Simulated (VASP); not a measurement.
A convergence study with VASP on CuZn (space group no. 221 when undisturbed): a few settings are varied, all else stays as given below, so the limit is that of these other settings. One atom is moved off its site, so that forces are finite.

```
CELL_PARAMETERS angstrom
      2.94115     0.00000     0.00000
      0.00000     2.94115     0.00000
      0.00000     0.00000     2.94115
ATOMIC_POSITIONS crystal
  Zn 0.50000 0.50000 0.51700
  Cu 0.00000 0.00000 0.00000
```

These are PBE GGA, VASP's PBE PAW potentials (set 64) (plane waves; VASP) values and carry that method's errors. The last row used: 300 eV cut-off, 18×18×18 Γ-centred mesh, Gaussian smearing of 0.010 eV, potentials Zn Cu. E is the energy extrapolated to zero smearing, not the free energy, which falls much more as SIGMA grows.

```tsv
setting	E (eV/atom)	pressure (GPa)	largest force (eV/Å)	irreducible k-points
SIGMA = 1.0	?	?	0.247	550
SIGMA = 0.5	-2.4999	2.22	0.247	550
SIGMA = 0.2	-2.5000	2.15	0.246	550
SIGMA = 0.1	-2.5001	2.17	0.246	550
SIGMA = 0.05	-2.5001	2.19	0.247	550
SIGMA = 0.02	-2.5001	2.19	0.247	550
SIGMA = 0.01	-2.5001	?	0.247	550
```

### Question
What belongs in the gaps?

### Answer

- SIGMA = 0.01, pressure (GPa): 2.20
- SIGMA = 1.0, E (eV/atom): -2.4998
- SIGMA = 1.0, pressure (GPa): 2.34

Left out are rungs that failed or repeat a setting and relaxations that didn't move; long series are thinned to 24 rows.

The structure is a typed CuZn crystal (space group no. 221). The cell was not relaxed at this level, it is distorted from the ideal structure. The electron count is odd and the run is not spin-polarised, which forces a metal.
